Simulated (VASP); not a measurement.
Computed with PBE GGA, VASP's PBE PAW potentials (set 64) (plane waves; VASP).

VASP ran on this input.

**INCAR**
```
SYSTEM = SnS2
PREC = Accurate; ENCUT = 400; LREAL = .False.
LASPH = .True.
EDIFF = 1E-6; NELM = 100; ALGO = Normal
LMAXMIX = 4
ISMEAR = 0; SIGMA = 0.05
GGA = PE
IBRION = 2; NSW = 60; ISIF = 3
EDIFFG = -0.02
LWAVE = .False.; LCHARG = .False.
```

**POSCAR**
```
SnS2
1.0
  1.8524647143  -3.2085632923   0.0000000000
  1.8524647143   3.2085632923   0.0000000000
  0.0000000000   0.0000000000   6.5484338507
Sn S
1 2
Cartesian
  0.0000000000   0.0000000000   0.0000000000
  1.8524647143   1.0695232365   1.4782863602
  1.8524647143  -1.0695232365   5.0701474905
```

**KPOINTS**
```
Automatic mesh
0
Gamma
6 6 3
0 0 0
```

POTCAR, in this order: Sn_d S (PBE.64 set). Program: vasp_std.

What VASP printed:

OSZICAR:
```
       N       E                     dE             d eps       ncg     rms          rms(c)
DAV:   1     0.179589863293E+03    0.17959E+03   -0.11210E+04   586   0.147E+03
DAV:   2     0.496361852509E+01   -0.17463E+03   -0.17017E+03   660   0.347E+02
DAV:   3    -0.132008648505E+02   -0.18164E+02   -0.17796E+02   735   0.116E+02
DAV:   4    -0.137181978224E+02   -0.51733E+00   -0.51697E+00   774   0.211E+01
DAV:   5    -0.137315161781E+02   -0.13318E-01   -0.13318E-01   879   0.315E+00    0.812E+00
DAV:   6    -0.132368973684E+02    0.49462E+00   -0.12331E+00   868   0.123E+01    0.595E+00
DAV:   7    -0.132146784411E+02    0.22219E-01   -0.29224E-01   759   0.372E+00    0.195E+00
DAV:   8    -0.132141738554E+02    0.50459E-03   -0.27175E-02   734   0.176E+00    0.619E-01
DAV:   9    -0.132146798779E+02   -0.50602E-03   -0.24805E-03   761   0.421E-01    0.144E-01
DAV:  10    -0.132146835420E+02   -0.36640E-05   -0.31408E-04   832   0.150E-01    0.767E-02
DAV:  11    -0.132147447350E+02   -0.61193E-04   -0.91850E-05   677   0.629E-02    0.227E-02
DAV:  12    -0.132147442600E+02    0.47492E-06   -0.35808E-06   772   0.147E-02
   1 F= -.13214744E+02 E0= -.13214744E+02  d E =-.132147E+02
       N       E                     dE             d eps       ncg     rms          rms(c)
DAV:   1    -0.132151433181E+02   -0.39858E-03   -0.17116E-02   727   0.156E+00    0.131E-01
DAV:   2    -0.132149301595E+02    0.21316E-03   -0.10857E-03   747   0.423E-01    0.619E-02
DAV:   3    -0.132148514120E+02    0.78748E-04   -0.18743E-04   734   0.192E-01    0.210E-02
DAV:   4    -0.132148469791E+02    0.44329E-05   -0.22632E-05   873   0.552E-02    0.903E-03
DAV:   5    -0.132148469015E+02    0.77608E-07   -0.11583E-06   357   0.207E-02
   2 F= -.13214847E+02 E0= -.13214847E+02  d E =-.102641E-03
       N       E                     dE             d eps       ncg     rms          rms(c)
DAV:   1    -0.132148476031E+02   -0.62405E-06   -0.10397E-06   312   0.107E-02    0.153E-03
DAV:   2    -0.132148477325E+02   -0.12938E-06   -0.36877E-07   309   0.944E-03
   3 F= -.13214848E+02 E0= -.13214848E+02  d E =-.103472E-03
       N       E                     dE             d eps       ncg     rms          rms(c)
DAV:   1    -0.132152994209E+02   -0.45182E-03   -0.17250E-02   678   0.141E+00    0.112E-01
DAV:   2    -0.132150599833E+02    0.23944E-03   -0.10887E-03   707   0.438E-01    0.586E-02
DAV:   3    -0.132149694373E+02    0.90546E-04   -0.17703E-04   667   0.186E-01    0.278E-02
DAV:   4    -0.132149545173E+02    0.14920E-04   -0.33765E-05   835   0.677E-02    0.102E-02
DAV:   5    -0.132149526064E+02    0.19109E-05   -0.31301E-06   520   0.165E-02    0.414E-03
DAV:   6    -0.132149519904E+02    0.61597E-06   -0.49864E-07   305   0.737E-03
   4 F= -.13214952E+02 E0= -.13214952E+02  d E =-.104258E-03
```

### OUTCAR
```
------------------------ aborting loop because EDIFF is reached ----------------------------------------
  FORCE on cell =-STRESS in cart. coord.  units (eV):
  Direction    XX          YY          ZZ          XY          YZ          ZX
  --------------------------------------------------------------------------------------
  Total        0.0161197      0.0161197      0.0533863      0.0000000     -0.0000000     -0.0000000
  in kB        0.3318233      0.3318234      1.0989530      0.0000000     -0.0000000     -0.0000000
  external PRESSURE =       0.5875332 kB  Pullay stress =       0.0000000 kB
  volume of cell :       77.83
      direct lattice vectors                 reciprocal lattice vectors
     1.851058815 -3.206128203 -0.000000000     0.270115674 -0.155951343 -0.000000000
     1.851058815  3.206128203  0.000000000     0.270115674  0.155951343  0.000000000
    -0.000000000 -0.000000000  6.557383309     0.000000000 -0.000000000  0.152499854
  FREE ENERGIE OF THE ION-ELECTRON SYSTEM (eV)
  ---------------------------------------------------
  free  energy   TOTEN  =       -13.2149519904 eV

  energy  without entropy=      -13.2149519904  energy(sigma->0) =      -13.21495199

 reached required accuracy - stopping structural energy minimisation
```
(Selected blocks of OUTCAR.)

File CONTCAR:
```
SnS2
   1.00000000000000
     1.8510588153023448   -3.2061282031499507   -0.0000000000000000
     1.8510588153023448    3.2061282031499507    0.0000000000000000
    -0.0000000000000000   -0.0000000000000000    6.5573833090462470
  Sn              S
     1     2
Direct
     1.0000000000000000    1.0000000000000000    0.0000000000000000
     0.3333330000000032    0.6666669999999968    0.2252964818362150
     0.6666669999999968    0.3333330000000032    0.7747035181637850
```

Without a dispersion term in the relaxation, distances and binding between the weakly bound layers, chains or molecules are unreliable, and so is what depends on them.

The compound is SnS2 in the 1T layered structure. This run relaxes it. Symmetry was kept, so distortions that lower it aren't found. The start is the result of an earlier pass.
